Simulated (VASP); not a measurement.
Calculation: PBEsol GGA, VASP's PBE PAW potentials (set 64) (plane waves; VASP).

The input files of a VASP run:

**KPOINTS**
```
Automatic mesh
0
G
  10 10 5
0 0 0
```

### POSCAR
```
SiGe
1
    3.6095836141     0.0000000001    -0.0000000000
   -1.8047918069     3.1259910756    -0.0000000000
    0.0000000000     0.0000000000     5.9933642808
Si Ge
2 2
Direct
  0.3333330000   0.6666670000   0.0015546795
  0.6666670000   0.3333330000   0.5015546795
  0.3333330000   0.6666670000   0.3734453205
  0.6666670000   0.3333330000   0.8734453205
```

INCAR:
```
! general
SYSTEM  = SiGe
PREC    = Accurate
ENCUT   = 500   ! plane-wave cut-off (eV)
LREAL   = .FALSE.   ! projection in real space or not
LASPH   = .TRUE.   ! aspherical one-centre terms

! electronic loop
EDIFF   = 1E-6   ! SCF stop (eV)
NELM    = 100
ALGO    = Normal
LMAXMIX = 4   ! l cut-off of mixed one-centre charges

! smearing
ISMEAR  = 1   ! Methfessel-Paxton
SIGMA   = 0.1

! functional
GGA     = PS   ! PBEsol

! ions
IBRION  = 2   ! conjugate gradients
NSW     = 40
ISIF    = 3   ! ions, shape and volume
EDIFFG  = -0.02
PSTRESS = 300   ! kbar

! output
LWAVE   = .FALSE.
LCHARG  = .FALSE.
```

POTCAR, in this order: Si Ge_d (PBE.64 set). Program: vasp_std.

The resulting files:

### OSZICAR
```
       N       E                     dE             d eps       ncg     rms          rms(c)
DAV:   1     0.264373226406E+03    0.26437E+03   -0.17958E+04  2050   0.379E+03
DAV:   2     0.194676060548E+02   -0.24491E+03   -0.23909E+03  1872   0.698E+02
DAV:   3    -0.192316923695E+02   -0.38699E+02   -0.38224E+02  2220   0.169E+02
DAV:   4    -0.205657007766E+02   -0.13340E+01   -0.13328E+01  2184   0.366E+01
DAV:   5    -0.205963377528E+02   -0.30637E-01   -0.30618E-01  2284   0.593E+00    0.788E+00
DAV:   6    -0.201325598849E+02    0.46378E+00   -0.22617E-01  2066   0.304E+00    0.465E+00
DAV:   7    -0.199248680832E+02    0.20769E+00   -0.39479E-01  2216   0.385E+00    0.359E-01
DAV:   8    -0.199265669161E+02   -0.16988E-02   -0.30500E-02  2250   0.164E+00    0.136E-01
DAV:   9    -0.199266915608E+02   -0.12464E-03   -0.75292E-04  2350   0.241E-01    0.106E-01
DAV:  10    -0.199267574791E+02   -0.65918E-04   -0.14243E-04  2340   0.112E-01    0.521E-02
DAV:  11    -0.199267690252E+02   -0.11546E-04   -0.33852E-05  2082   0.416E-02    0.120E-02
DAV:  12    -0.199267690805E+02   -0.55341E-07   -0.34188E-06  1910   0.125E-02
   1 F= -.72640729E+01 E0= -.72642028E+01  d E =-.726407E+01
       N       E                     dE             d eps       ncg     rms          rms(c)
DAV:   1    -0.199517220744E+02   -0.24953E-01   -0.32997E-02  2434   0.269E+00    0.260E-01
DAV:   2    -0.199503458732E+02    0.13762E-02   -0.32836E-03  2620   0.104E+00    0.144E-01
DAV:   3    -0.199497531410E+02    0.59273E-03   -0.13308E-03  2600   0.622E-01    0.312E-02
DAV:   4    -0.199497468512E+02    0.62898E-05   -0.24199E-04  2178   0.209E-01    0.158E-02
DAV:   5    -0.199497432226E+02    0.36286E-05   -0.85335E-06  2592   0.363E-02    0.568E-03
DAV:   6    -0.199497428364E+02    0.38616E-06   -0.13374E-06  1122   0.173E-02
   2 F= -.72640298E+01 E0= -.72641520E+01  d E =0.430841E-04
       N       E                     dE             d eps       ncg     rms          rms(c)
DAV:   1    -0.199377601144E+02    0.11983E-01   -0.99935E-03  2442   0.147E+00    0.144E-01
DAV:   2    -0.199373409861E+02    0.41913E-03   -0.99298E-04  2586   0.590E-01    0.798E-02
DAV:   3    -0.199371628288E+02    0.17816E-03   -0.40423E-04  2600   0.347E-01    0.172E-02
DAV:   4    -0.199371624503E+02    0.37849E-06   -0.74516E-05  2178   0.116E-01    0.872E-03
DAV:   5    -0.199371621021E+02    0.34819E-06   -0.18338E-06  1478   0.201E-02
   3 F= -.72641491E+01 E0= -.72642755E+01  d E =-.762529E-04
       N       E                     dE             d eps       ncg     rms          rms(c)
DAV:   1    -0.199389183681E+02   -0.17559E-02   -0.18498E-04  2422   0.198E-01    0.201E-02
DAV:   2    -0.199389103290E+02    0.80391E-05   -0.18879E-05  2556   0.830E-02    0.112E-02
DAV:   3    -0.199389067428E+02    0.35861E-05   -0.77696E-06  2538   0.480E-02    0.227E-03
DAV:   4    -0.199389065647E+02    0.17817E-06   -0.12260E-06  1074   0.162E-02
   4 F= -.72641469E+01 E0= -.72642729E+01  d E =-.740534E-04
       N       E                     dE             d eps       ncg     rms          rms(c)
DAV:   1    -0.199379987034E+02    0.90804E-03   -0.52539E-05  2482   0.108E-01    0.106E-02
DAV:   2    -0.199379963905E+02    0.23129E-05   -0.50968E-06  1754   0.437E-02    0.590E-03
DAV:   3    -0.199379954945E+02    0.89605E-06   -0.25849E-06  1480   0.266E-02
   5 F= -.72641485E+01 E0= -.72642747E+01  d E =-.756762E-04
       N       E                     dE             d eps       ncg     rms          rms(c)
DAV:   1    -0.199384563545E+02   -0.45996E-03   -0.14786E-05  2258   0.485E-02    0.532E-03
DAV:   2    -0.199384557745E+02    0.57999E-06   -0.13537E-06  1002   0.238E-02
   6 F= -.72641482E+01 E0= -.72642741E+01  d E =-.753178E-04
       N       E                     dE             d eps       ncg     rms          rms(c)
DAV:   1    -0.199404404856E+02   -0.19841E-02   -0.11458E-02  2180   0.902E-01    0.711E-02
DAV:   2    -0.199403473366E+02    0.93149E-04   -0.36839E-04  2710   0.346E-01    0.428E-02
DAV:   3    -0.199402969712E+02    0.50365E-04   -0.11967E-04  2548   0.173E-01    0.736E-03
DAV:   4    -0.199402997095E+02   -0.27383E-05   -0.35830E-05  2038   0.619E-02    0.449E-03
DAV:   5    -0.199402995382E+02    0.17132E-06   -0.71485E-07  1194   0.995E-03
   7 F= -.72641984E+01 E0= -.72643337E+01  d E =-.502268E-04
```

File OUTCAR:
```
------------------------ aborting loop because EDIFF is reached ----------------------------------------
  FORCE on cell =-STRESS in cart. coord.  units (eV):
  Direction    XX          YY          ZZ          XY          YZ          ZX
  --------------------------------------------------------------------------------------
  Total       12.6396946     12.6396942     12.6367495      0.0000000      0.0000000      0.0000000
  in kB      299.1383829    299.1383735    299.0686810      0.0000000      0.0000000      0.0000000
  external PRESSURE =      -0.8848542 kB  Pullay stress =     300.0000000 kB
  volume of cell :       67.70
      direct lattice vectors                 reciprocal lattice vectors
     3.608567093  0.000000000 -0.000000000     0.277118306  0.159994331 -0.000000000
    -1.804283546  3.125110725 -0.000000000    -0.000000000  0.319988662 -0.000000000
     0.000000000  0.000000000  6.003089647     0.000000000  0.000000000  0.166580887
 POSITION                                       TOTAL-FORCE (eV/Angst)
 -----------------------------------------------------------------------------------
     -0.00000      2.08341      0.01035        -0.000000     -0.000000      0.003599
      1.80429      1.04170      3.01190         0.000000     -0.000000      0.003599
     -0.00000      2.08341      2.24081        -0.000000      0.000000     -0.003599
      1.80429      1.04170      5.24235         0.000000     -0.000000     -0.003599
 -----------------------------------------------------------------------------------
    total drift:                               -0.000924      0.000535     -0.000193
  FREE ENERGIE OF THE ION-ELECTRON SYSTEM (eV)
  ---------------------------------------------------
  free  energy   TOTEN  =       -19.9402995382 eV

  energy  without entropy=      -19.9407052704  energy(sigma->0) =      -19.94043478
  enthalpy is  TOTEN    =        -7.2641984161 eV   P V=       12.6761011220

 reached required accuracy - stopping structural energy minimisation
```
(Selected blocks of OUTCAR.)

**CONTCAR**
```
SiGe
   1.00000000000000
     3.6085670933505325    0.0000000001770547   -0.0000000000000000
    -1.8042835464585527    3.1251107251468424   -0.0000000000000000
     0.0000000000000000    0.0000000000000000    6.0030896468486885
  Si              Ge
     2     2
Direct
     0.3333330000000032    0.6666669999999968    0.0017244818439036
     0.6666669999999968    0.3333330000000032    0.5017244818439036
     0.3333330000000032    0.6666669999999968    0.3732755181560963
     0.6666669999999968    0.3333330000000032    0.8732755181560964
```

**OUTCAR**
```
 val. band max:        8.1088191889   @ k =   0.5000  -0.0000   0.0000

 cond. band min:       8.2322424732   @ k =   0.0000   0.0000   0.0000


 Fermi energy:         8.1527946538

 k-point     1 :       0.0000    0.0000    0.0000
  band No.  band energies     occupation
      1     -16.7348      2.00000
      2     -16.7346      2.00000
      3     -16.7277      2.00000
      4     -16.7277      2.00000
      5     -16.7216      2.00000
      6     -16.7216      2.00000
      7     -16.6765      2.00000
      8     -16.6765      2.00000
      9     -16.6667      2.00000
     10     -16.6667      2.00000
     11      -6.4538      2.00000
     12      -3.6904      2.00000
     13      -0.7938      2.00000
     14       6.2301      2.00000
     15       6.2301      2.00000
     16       7.6190      2.00000
     17       8.2322      0.02276
     18       8.2323      0.02241
     19       9.3448     -0.00000
     20      10.0897     -0.00000
     21      10.0898     -0.00000
     22      10.4564      0.00000

 k-point     2 :       0.1000    0.0000    0.0000
  band No.  band energies     occupation
      1     -16.7351      2.00000
      2     -16.7333      2.00000
      3     -16.7281      2.00000
      4     -16.7263      2.00000
      5     -16.7207      2.00000
      6     -16.7199      2.00000
      7     -16.6770      2.00000
      8     -16.6760      2.00000
      9     -16.6675      2.00000
     10     -16.6660      2.00000
     11      -6.3153      2.00000
     12      -3.5534      2.00000
     13      -0.6951      2.00000
     14       5.0885      2.00000
     15       5.9015      2.00000
     16       7.2088      2.00000
     17       7.3900      2.00000
     18       7.9390      2.00997
     19       9.6159     -0.00000
     20      10.5285      0.00000
     21      10.5912      0.00000
     22      10.7097      0.00000

 k-point     3 :       0.2000    0.0000    0.0000
  band No.  band energies     occupation
      1     -16.7372      2.00000
...
```

The structure was generated: SiGe was put into the wurtzite type (P6_3mc), which need not be its known phase. This run relaxes it under an external pressure of 30 GPa. It ends metallic: bands 17 and 18 are nearly empty at Γ but full at the next k-point, so the printed "val. band max" and "cond. band min" don't bound a gap. Symmetry was kept, so distortions that lower it aren't found.
